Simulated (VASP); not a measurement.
Calculation: r2SCAN meta-GGA with spin-orbit coupling, VASP's PBE PAW potentials (set 64) (plane waves; VASP).

The input files of a VASP run:

KPOINTS_OPT:
```
k-points along high-symmetry lines
8
Line-mode
Reciprocal
  0.000000   0.000000   0.000000 ! GAMMA
  0.500000  -0.500000   0.500000 ! H

  0.500000  -0.500000   0.500000 ! H
  0.000000   0.000000   0.500000 ! N

  0.000000   0.000000   0.500000 ! N
  0.000000   0.000000   0.000000 ! GAMMA

  0.000000   0.000000   0.000000 ! GAMMA
  0.250000   0.250000   0.250000 ! P

  0.250000   0.250000   0.250000 ! P
  0.500000  -0.500000   0.500000 ! H

  0.250000   0.250000   0.250000 ! P
  0.000000   0.000000   0.500000 ! N
```

POSCAR:
```
Cd
1
   -1.7613950669     1.7613950669     1.7613950669
    1.7613950669    -1.7613950669     1.7613950669
    1.7613950669     1.7613950669    -1.7613950669
Cd
1
Direct
  0.0000000000   0.0000000000   0.0000000000
```

INCAR:
```
! general
SYSTEM    =Cd
PREC      =Accurate
ENCUT     =400
LREAL     =.FALSE.
LASPH     =.TRUE.

! electronic loop
EDIFF     =1E-6
NELM      =100
ALGO      =Normal
LMAXMIX   =4
LMIXTAU   =.TRUE.

! smearing
ISMEAR    =0
SIGMA     =0.05

! functional
METAGGA   =R2SCAN
GGA_COMPAT=.FALSE.

! spin
MAGMOM    =0 0 0
LSORBIT   =.TRUE.

! output
LWAVE     =.FALSE.
LCHARG    =.FALSE.
```

**KPOINTS**
```
Automatic mesh
0
gamma
  13 13 13
```

POTCAR, in this order: Cd (PBE.64 set). Program: vasp_ncl.

Output of the run:

**OSZICAR**
```
       N       E                     dE             d eps       ncg     rms          rms(c)
DAV:   1     0.567585852097E+02    0.56759E+02   -0.58589E+03  3488   0.101E+03
DAV:   2    -0.216966909704E+02   -0.78455E+02   -0.75188E+02  3548   0.297E+02
DAV:   3    -0.236276097385E+02   -0.19309E+01   -0.19278E+01  3956   0.544E+01
DAV:   4    -0.236310572546E+02   -0.34475E-02   -0.34474E-02  3736   0.213E+00
DAV:   5    -0.236310709380E+02   -0.13683E-04   -0.13683E-04  3772   0.132E-01    0.340E+00
DAV:   6    -0.198241627778E+02    0.38069E+01   -0.25097E+00  3572   0.280E+01    0.511E+00
DAV:   7    -0.200319049049E+02   -0.20774E+00   -0.11279E-01  3536   0.589E+00    0.285E+00
DAV:   8    -0.199834367116E+02    0.48468E-01   -0.66135E-02  3444   0.325E+00    0.616E-01
DAV:   9    -0.200403862065E+02   -0.56949E-01   -0.90308E-02  3468   0.241E+00    0.197E-01
DAV:  10    -0.200295603749E+02    0.10826E-01   -0.14626E-02  3504   0.107E+00    0.167E-01
DAV:  11    -0.200315941655E+02   -0.20338E-02   -0.36602E-02  3384   0.174E+00    0.732E-02
DAV:  12    -0.200408834518E+02   -0.92893E-02   -0.11128E-02  3396   0.953E-01    0.308E-02
DAV:  13    -0.200409148888E+02   -0.31437E-04   -0.86850E-05  3752   0.128E-01    0.209E-02
DAV:  14    -0.200408409730E+02    0.73916E-04   -0.99588E-05  3476   0.122E-01    0.281E-02
DAV:  15    -0.200409155692E+02   -0.74596E-04   -0.46647E-05  3396   0.810E-02    0.146E-02
DAV:  16    -0.200409200674E+02   -0.44982E-05   -0.26850E-06  3608   0.223E-02    0.114E-02
DAV:  17    -0.200409199871E+02    0.80344E-07   -0.46436E-08  1772   0.237E-03
   1 F= -.20040920E+02 E0= -.20040807E+02  d E =-.226191E-03  mag=     0.0000    -0.0000    -0.0000
       N       E                     dE             ncg
```

**OUTCAR**
```
------------------------ aborting loop because EDIFF is reached ----------------------------------------
  FORCE on cell =-STRESS in cart. coord.  units (eV):
  Direction    XX          YY          ZZ          XY          YZ          ZX
  --------------------------------------------------------------------------------------
  Total       -0.0201993     -0.0201993     -0.0201993      0.0000000      0.0000000      0.0000000
  in kB       -1.4805244     -1.4805244     -1.4805244      0.0000000      0.0000000      0.0000000
  external PRESSURE =      -1.4805244 kB  Pullay stress =       0.0000000 kB
  volume of cell :       21.86
      direct lattice vectors                 reciprocal lattice vectors
    -1.761395067  1.761395067  1.761395067     0.000000000  0.283865902  0.283865902
     1.761395067 -1.761395067  1.761395067     0.283865902  0.000000000  0.283865902
     1.761395067  1.761395067 -1.761395067     0.283865902  0.283865902  0.000000000
 POSITION                                       TOTAL-FORCE (eV/Angst)
 -----------------------------------------------------------------------------------
      0.00000      0.00000      0.00000        -0.000000     -0.000000      0.000000
 -----------------------------------------------------------------------------------
    total drift:                               -0.000000     -0.000000      0.000000
  FREE ENERGIE OF THE ION-ELECTRON SYSTEM (eV)
  ---------------------------------------------------
  free  energy   TOTEN  =       -20.0409199871 eV

  energy  without entropy=      -20.0406937965  energy(sigma->0) =      -20.04080689

 Ion:    1  E_soc:     -0.0558979
```
(Selected blocks of OUTCAR.)

### OUTCAR
```
 val. band max:        2.9354788742   @ k =   0.3846   0.0769   0.0769

 cond. band min:       3.0545514499   @ k =  -0.3846  -0.3846   0.0769


 Fermi energy:         3.0034322300

 k-point     1 :       0.0000    0.0000    0.0000
  band No.  band energies     occupation
      1      -7.1350      1.00000
      2      -7.1350      1.00000
      3      -7.1350      1.00000
      4      -7.1350      1.00000
      5      -6.6008      1.00000
      6      -6.6008      1.00000
      7      -6.3385      1.00000
      8      -6.3385      1.00000
      9      -6.0804      1.00000
     10      -6.0804      1.00000
     11      -6.0804      1.00000
     12      -6.0804      1.00000
     13      19.1043      0.00000
     14      19.1043      0.00000
     15      19.1043      0.00000
     16      19.1043      0.00000
     17      19.1043      0.00000
     18      19.1043      0.00000
     19      19.3578      0.00000
     20      19.3578      0.00000

 k-point     2 :       0.0769    0.0000    0.0000
  band No.  band energies     occupation
      1      -7.1376      1.00000
      2      -7.1376      1.00000
      3      -7.1129      1.00000
      4      -7.1129      1.00000
      5      -6.5852      1.00000
      6      -6.5852      1.00000
      7      -6.1796      1.00000
      8      -6.1796      1.00000
      9      -6.0884      1.00000
     10      -6.0884      1.00000
     11      -6.0738      1.00000
     12      -6.0738      1.00000
     13      17.3173      0.00000
     14      17.3173      0.00000
     15      18.4704      0.00000
     16      18.4704      0.00000
     17      18.8541      0.00000
     18      18.8541      0.00000
     19      18.9292      0.00000
     20      18.9292      0.00000

 k-point     3 :       0.1538    0.0000    0.0000
  band No.  band energies     occupation
      1      -7.1541      1.00000
      2      -7.1541      1.00000
      3      -7.0873      1.00000
      4      -7.0873      1.00000
      5      -6.5219      1.00000
...
```

The structure was generated: Cd was put into the bcc type (Im-3m), which need not be its known phase. It was relaxed first. This bcc Cd is a metal: the "val. band max" and "cond. band min" above are only the levels of the k-mesh nearest to the Fermi energy, and the space between them is not a band gap.
